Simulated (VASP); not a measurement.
CdO (space group Fm-3m): the measured cell of entry 9008609 of the Crystallography Open Database is

```yaml
crystal:
  lattice:
    - [0.00000, 2.34765, 2.34765]
    - [2.34765, 0.00000, 2.34765]
    - [2.34765, 2.34765, 0.00000]
  atoms:
    - { symbol: Cd, position: [0.00000, 0.00000, 0.00000] }
    - { symbol: O, position: [0.50000, 0.50000, 0.50000] }
```

Level of theory: r2SCAN+rVV10, VASP's PBE PAW potentials (set 64) (plane waves; VASP 6.6.1). Numerical set-up: 520 eV cut-off, 15×15×15 Γ-centred mesh, tetrahedra with Blöchl corrections, potentials Cd O.

The calculation is for a static lattice at zero pressure; the measurement, whose temperature isn't given here, holds thermal and zero-point expansion. The entry's conditions were not checked, so it may have been measured under pressure.

How far does the relaxed conventional cell lie from the measured one?

|  | measured | computed | difference |
|---|---|---|---|
| a (Å) | 4.695 | 4.708 | +0.3 % |
| V (Å³/atom) | 12.94 | 13.04 | +0.8 % |

The structure comes from a measured CdO entry (Fm-3m) of the Crystallography Open Database, whose conditions weren't checked. It was relaxed first. Symmetry was kept, so distortions that lower it aren't found.
